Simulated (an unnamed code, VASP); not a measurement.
**WSe2: VASP beside the unnamed code**

One calculation is typed for both programs; each brings its own data sets. How far apart do they land? The cell is taken from a series of runs on this material, whose earlier steps may have relaxed, scaled, displaced or heated it; both programs get it as it stands.

Calculated with the unnamed code; plane waves, with VASP 6.6.1 beside it; PBEsol with D3(BJ).

### Step 1. Starting point

The cell holds 9 atoms: 3 W and 6 Se. Cell: a = 3.234 Å, b = 3.234 Å, c = 56.400 Å, α = 90.0°, β = 90.0°, γ = 120.0°. Vacuum lies along c.

Structure file:

```xyz
9
Lattice="3.2338 0.0000 0.0000 -1.6169 2.8005 0.0000 0.0000 0.0000 56.4000" Properties=species:S:1:pos:R:3
W     0.0000    1.8670    9.9395
W     1.6169    0.9335   16.1500
W     0.0000    1.8670   22.3605
Se    1.6169    0.9335    8.2581
Se    1.6169    0.9335   11.6216
Se    0.0000    1.8670   14.4700
Se    0.0000    1.8670   17.8300
Se    1.6169    0.9335   20.6784
Se    1.6169    0.9335   24.0419
```

### Step 2. VASP: zone-centre phonons, PBEsol with D3(BJ)

Second derivatives magnify differences that forces hide, and they need a tight electronic threshold.

Lines of VASP's logs that name or quote its potential files are left out.

INCAR

```
SYSTEM = WSe2
PREC = Accurate
ENCUT = 600
EDIFF = 1E-08
NELM = 120
ISMEAR = 0
SIGMA = 0.01
LREAL = .FALSE.
ALGO = Normal
GGA = PS
IVDW = 12
NBANDS = 36
LASPH = .TRUE.
LORBIT = 11
LWAVE = .FALSE.
LCHARG = .FALSE.
ISIF = 2
IBRION = 6
NFREE = 2
POTIM = 0.015
NSW = 1
GGA_COMPAT = .FALSE.
EFERMI = MIDGAP
NELMDL = -8
KPAR = 2
```

POSCAR

```
WSe2
1.0
    3.2337920188      0.0000000000      0.0000000000
   -1.6168960094      2.8005460389      0.0000000000
    0.0000000000      0.0000000000     56.4000024000
W Se
3 6
Direct
    0.3333333333      0.6666666667      0.1762330096
    0.6666666666      0.3333333334      0.2863475056
    0.3333333333      0.6666666667      0.3964620015
    0.6666666666      0.3333333334      0.1464206568
    0.6666666666      0.3333333334      0.2060575098
    0.3333333333      0.6666666667      0.2565601349
    0.3333333333      0.6666666667      0.3161348762
    0.6666666666      0.3333333334      0.3666375013
    0.6666666666      0.3333333334      0.4262743543
```

KPOINTS

```
Automatic mesh
0
Gamma
9 9 1
0 0 0
```

PAW data sets: W and Se (PBE family, release 64).

Run with:

```console
$ mpirun -np 2 vasp_std
```

Numbers of over 12 decimals in the logs are rounded to 6 here.

Log:

```text
[banner, memory and clock lines left out]
running    2 mpi-ranks, on    1 nodes
 distrk:  each k-point on    1 cores,    2 groups
 distr:  one band on    1 cores,    1 groups

 POSCAR found type information on POSCAR W Se
 POSCAR found :  2 types and       9 ions
|                                                                             |
|               ----> ADVICE to this user running VASP <----                  |
|                                                                             |
|     You enforced a specific xc type in the INCAR file but a different       |
|     [... a line on the potential file left out ...]
|     I HOPE YOU KNOW WHAT YOU ARE DOING!                                     |
|                                                                             |

 LDA part: xc-table for (Slater+PW92), standard interpolation
|                                                                             |
|           W    W    AA    RRRRR   N    N  II  N    N   GGGG   !!!           |
|           W    W   A  A   R    R  NN   N  II  NN   N  G    G  !!!           |
|           W    W  A    A  R    R  N N  N  II  N N  N  G       !!!           |
|           W WW W  AAAAAA  RRRRR   N  N N  II  N  N N  G  GGG   !            |
|           WW  WW  A    A  R   R   N   NN  II  N   NN  G    G                |
|           W    W  A    A  R    R  N    N  II  N    N   GGGG   !!!           |
|                                                                             |
|     One of the lattice vectors is very long (>50 A), but AMIN is rather     |
|     large. This can spoil convergence since charge sloshing might occur     |
|     along the long lattice vector. If problems with convergence are         |
|     observed, try to decrease AMIN to a smaller value (e.g. 0.01).          |
|     Note: This warning only applies if the self-consistency cycle is        |
|     used.                                                                   |
|                                                                             |

 POSCAR, INCAR and KPOINTS ok, starting setup
 FFT: planning ... GRIDC
 FFT: planning ... GRID_SOFT
 FFT: planning ... GRID
 WAVECAR not read
 entering main loop
       N       E                     dE             d eps       ncg     rms          rms(c)
DAV:   1     0.439615035250E+03    0.43962E+03   -0.20315E+04   888   0.127E+03
DAV:   2    -0.121893765981E+02   -0.45180E+03   -0.43649E+03  1320   0.236E+02
DAV:   3    -0.709701078284E+02   -0.58781E+02   -0.58326E+02  1048   0.927E+01
DAV:   4    -0.727620630024E+02   -0.17920E+01   -0.17797E+01  1216   0.189E+01
DAV:   5    -0.728106511400E+02   -0.48588E-01   -0.48504E-01  1292   0.275E+00
DAV:   6    -0.728116812907E+02   -0.10302E-02   -0.10295E-02  1272   0.414E-01
DAV:   7    -0.728117238321E+02   -0.42541E-04   -0.42533E-04  1328   0.662E-02
DAV:   8    -0.728117251803E+02   -0.13482E-05   -0.13471E-05  1288   0.973E-03    0.412E+01
DAV:   9    -0.705526552627E+02    0.22591E+01   -0.93867E+00  1240   0.124E+01    0.169E+01
DAV:  10    -0.701845747235E+02    0.36808E+00   -0.61022E+00  1176   0.104E+01    0.929E+00
DAV:  11    -0.698851078147E+02    0.29947E+00   -0.95480E-01  1208   0.511E+00    0.845E-01
DAV:  12    -0.698814385118E+02    0.36693E-02   -0.11811E-01  1180   0.146E+00    0.438E-01
DAV:  13    -0.698788732649E+02    0.25652E-02   -0.14856E-02  1192   0.601E-01    0.328E-01
DAV:  14    -0.698784879651E+02    0.38530E-03   -0.19350E-03  1104   0.191E-01    0.160E-01
[...]
DAV:  20    -0.698788824288E+02   -0.12608E-03   -0.61848E-06  1044   0.100E-02    0.408E-03
DAV:  21    -0.698789161778E+02   -0.33749E-04   -0.18478E-06  1124   0.466E-03    0.194E-03
DAV:  22    -0.698789472637E+02   -0.31086E-04   -0.10716E-06  1004   0.276E-03    0.273E-03
DAV:  23    -0.698789665906E+02   -0.19327E-04   -0.25666E-07  1012   0.127E-03    0.132E-03
DAV:  24    -0.698789777607E+02   -0.11170E-04   -0.16588E-07   988   0.102E-03    0.761E-04
DAV:  25    -0.698789841275E+02   -0.63669E-05   -0.11790E-07   880   0.687E-04    0.705E-04
DAV:  26    -0.698789856513E+02   -0.15237E-05   -0.10081E-08   844   0.289E-04    0.372E-04
DAV:  27    -0.698789872350E+02   -0.15837E-05   -0.17956E-08   796   0.276E-04    0.175E-04
[...]
DAV:   4    -0.698760490336E+02   -0.66022E-03   -0.15249E-04  1168   0.530E-02    0.267E-02
DAV:   5    -0.698761825058E+02   -0.13347E-03   -0.54882E-05  1192   0.385E-02    0.175E-02
DAV:   6    -0.698762179812E+02   -0.35475E-04   -0.59227E-06  1168   0.147E-02    0.154E-02
DAV:   7    -0.698762365599E+02   -0.18579E-04   -0.55088E-06  1020   0.940E-03    0.715E-03
DAV:   8    -0.698762407376E+02   -0.41777E-05   -0.90617E-07  1160   0.421E-03    0.371E-03
DAV:   9    -0.698762410939E+02   -0.35632E-06   -0.26030E-07  1132   0.200E-03    0.239E-03
DAV:  10    -0.698762438608E+02   -0.27669E-05   -0.25737E-09   668   0.646E-04    0.150E-03
DAV:  11    -0.698762528018E+02   -0.89410E-05   -0.45105E-08  1072   0.958E-04    0.602E-04
DAV:  12    -0.698762516640E+02    0.11378E-05   -0.46614E-09   628   0.471E-04    0.366E-04
DAV:  13    -0.698762516529E+02    0.11103E-07    0.72053E-09   552   0.165E-04    0.356E-04
DAV:  14    -0.698762518072E+02   -0.15429E-06    0.78811E-09   552   0.116E-04    0.287E-04
DAV:  15    -0.698762527963E+02   -0.98908E-06    0.77643E-09   576   0.115E-04    0.227E-04
DAV:  16    -0.698762529779E+02   -0.18163E-06    0.80886E-09   552   0.649E-05    0.248E-04
DAV:  17    -0.698762529254E+02    0.52503E-07    0.81947E-09   552   0.499E-05    0.293E-04
DAV:  18    -0.698762530097E+02   -0.84247E-07    0.79760E-09   564   0.732E-05    0.409E-04
DAV:  19    -0.698762530603E+02   -0.50644E-07    0.81348E-09   528   0.472E-05    0.476E-04
DAV:  20    -0.698762530634E+02   -0.30705E-08    0.81730E-09   524   0.415E-05
  16 F= -.73582288E+02 E0= -.73582288E+02  d E =0.000000E+00
[...]
17 F= -.73582503E+02 E0= -.73582503E+02  d E =0.000000E+00
[...]
18 F= -.73583279E+02 E0= -.73583279E+02  d E =0.000000E+00
[...]
19 F= -.73583279E+02 E0= -.73583279E+02  d E =0.000000E+00
[...]
20 F= -.73582490E+02 E0= -.73582490E+02  d E =0.000000E+00
 Finite differences progress:
  Degree of freedom:  10/ 10
  Displacement:        1/  2
  Total:              19/ 20
 bond charge predicted
       N       E                     dE             d eps       ncg     rms          rms(c)
DAV:   1    -0.698746495068E+02    0.26679E-02   -0.79018E-01   884   0.323E+00    0.339E-01
DAV:   2    -0.698768211229E+02   -0.21716E-02   -0.28823E-02  1144   0.851E-01    0.393E-01
DAV:   3    -0.698768331959E+02   -0.12073E-04   -0.69163E-04  1028   0.129E-01    0.345E-01
DAV:   4    -0.698767699953E+02    0.63201E-04   -0.29161E-04  1200   0.800E-02    0.964E-02
DAV:   5    -0.698767515947E+02    0.18401E-04   -0.95402E-05  1148   0.651E-02    0.405E-02
DAV:   6    -0.698767441762E+02    0.74186E-05   -0.23726E-05  1144   0.242E-02    0.286E-02
DAV:   7    -0.698767384569E+02    0.57193E-05   -0.94529E-06  1016   0.141E-02    0.182E-02
DAV:   8    -0.698767371399E+02    0.13169E-05   -0.20813E-06  1184   0.632E-03    0.127E-02
DAV:   9    -0.698767364413E+02    0.69859E-06   -0.26586E-06  1072   0.647E-03    0.523E-03
DAV:  10    -0.698767364826E+02   -0.41297E-07   -0.20335E-07  1148   0.256E-03    0.271E-03
DAV:  11    -0.698767365070E+02   -0.24384E-07   -0.57441E-08  1064   0.120E-03    0.155E-03
DAV:  12    -0.698767365724E+02   -0.65367E-07   -0.29265E-08  1048   0.133E-03    0.532E-04
DAV:  13    -0.698767365958E+02   -0.23435E-07   -0.15765E-08   640   0.779E-04    0.196E-04
DAV:  14    -0.698767366281E+02   -0.32325E-07    0.64802E-09   584   0.332E-04    0.185E-04
DAV:  15    -0.698767366444E+02   -0.16264E-07    0.78709E-09   528   0.100E-04    0.866E-05
DAV:  16    -0.698767366672E+02   -0.22818E-07    0.80837E-09   564   0.965E-05    0.150E-04
DAV:  17    -0.698767367128E+02   -0.45625E-07    0.77891E-09   616   0.843E-05    0.608E-05
DAV:  18    -0.698767367145E+02   -0.16489E-08    0.82277E-09   524   0.485E-05
  21 F= -.73582281E+02 E0= -.73582281E+02  d E =0.000000E+00
 Finite differences progress:
  Degree of freedom:  10/ 10
  Displacement:        2/  2
  Total:              20/ 20
```

(Part 1 of 3 ends here.)

[Lines on the potential files, build, host, timing and source positions are cut from VASP's logs without a mark.]

[Logs are printed without paths, hosts, clocks, repeated set-up lines and the standing remarks that a program may print on its own settings, such as how far it seeks lower states.]

[Hosts, paths, dates, database ids (printed as entryN), source tags and the programs' standing remarks are cut or masked in the printed files.]

[VASP runs that did not converge can be left out without a line of their own.]
